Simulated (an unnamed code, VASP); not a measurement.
Two plane-wave programs on GaWS2N (an interface model)

Contents of INCAR:

```
PREC     = Accurate       # precision mode
ENCUT    = 520            # plane-wave cutoff, eV
EDIFF    = 1E-6           # SCF threshold, eV
ISMEAR   = 0              # smearing method
SIGMA    = 0.04           # smearing width, eV
LREAL    = F              # projectors in reciprocal space
LASPH    = T              # aspherical terms in the spheres
NELM     = 100            # most SCF steps
ALGO     = Normal         # electronic algorithm
ISIF     = 2              # what is computed and relaxed
LWAVE    = F              # write WAVECAR
LCHARG   = F              # write CHGCAR
LDIPOL   = T            
IDIPOL   = 3            
DIPOL    = 0.5 0.5 0.514
GGA      = PS             # functional
IVDW     = 12             # dispersion correction
IBRION   = 2              # ionic algorithm
NSW      = 90             # ionic steps
EDIFFG   = -0.006         # ionic threshold
```

The input KPOINTS:

```
Automatic mesh
0
Gamma
  12 12 1
```

File POSCAR:

```
GaWS2N
1.0
    3.1512655893      0.0000000000      0.0000000000
   -1.5756327947      2.7290760246      0.0000000000
    0.0000000000      0.0000000000     21.3400000000
S W Ga N
2 1 1 1
Selective dynamics
Direct
    0.6666670000      0.3333330000      0.3514526710  F F T
    0.6666670000      0.3333330000      0.4985941893  T T T
    0.3333330000      0.6666670000      0.4250234302  T T T
    0.0000000000      0.0000000000      0.6485473290  F F T
    0.3333330000      0.6666670000      0.6485473290  T T T
```

Input for the unnamed code:

```yaml
crystal:
  lattice:
    - [3.1512655893, 0.0, 0.0]
    - [-1.5756327947, 2.7290760246, 0.0]
    - [0.0, 0.0, 21.34]
  atoms:
    - { symbol: S, position: [0.666667, 0.333333, 0.351452671] }
    - { symbol: W, position: [0.333333, 0.666667, 0.4250234302] }
    - { symbol: S, position: [0.666667, 0.333333, 0.4985941893] }
    - { symbol: Ga, position: [0.0, 0.0, 0.648547329] }
    - { symbol: "N", position: [0.333333, 0.666667, 0.648547329] }
basis:
  ecutwfc: 420
kpoints:
  mp_grid: { grid: [12, 12, 1] }
hamiltonian:
  xc: pbesol
  dispersion: d3bj
scf:
  occupations: { method: gaussian, width: 0.04 }
  n_extra_bands: 7
  max_iter: 160
output:
  forces: true
  eigenvalues: true
  write_density: true
  write_potential: true
  elf: true
  volumetric_format: npy
relax:
  adjacent_minimum: "off"
  f_tol: 0.006
  max_steps: 70
  constraints: [{ sites: [0, 3], fix: xy }]
efield:
  axis: 3
  dipole_correction: true
```

Alike in both runs: task relaxation of the atoms; functional PBEsol; dispersion D3(BJ); k mesh 12 × 12 × 1; occupations gaussian, width 0.04 eV; no spin polarisation.

|  | VASP | unnamed code |
| --- | --- | --- |
| version | VASP 6.6.1 | unnamed code |
| potentials or method | VASP PAW PBE potentials, release 64 (S, W_sv, Ga_d, N) | scalar-relativistic, plane waves, PAW |
| plane-wave cutoff (eV) | 520 | 420 |
| valence electrons in the cell | 44 | 44 |

The unnamed code gave:

```
gap on the k mesh at the Fermi level, each at its own relaxed structure (eV) : 1.73
energy change over the relaxation (meV/atom)                                 : -3
```

Q: Which values does VASP return?

A: gap on the k mesh at the Fermi level, each at its own relaxed structure (eV): 1.76; energy change over the relaxation (meV/atom): -3.

The unnamed code warned: «structure_snapped_to_symmetry».

Caveats: spin-orbit coupling is left out, which moves the levels of the heavy elements. As with any semilocal functional, this PBEsol gap is likely too small.

Time and hardware:

|  | unnamed code | VASP |
| --- | --- | --- |
| wall time | 12 s | not given |
| run on | 2 threads | 1 core |
| processor | AMD EPYC 9R45 (Zen 5) | Intel Xeon Platinum 8488C (Sapphire Rapids) |
| launch command | `dft run input.yaml --threads 2 --pin off --max-ram 5120MiB --backend cpu --events-out ev --progress --plain --runs-dir out` | `mpirun -np 1 vasp_std > vasp.out` |

Each time is that of a single run on a shared host, so it is rough. The unnamed code's time covers its whole relaxation, of 6 steps. The unnamed code was a development build.
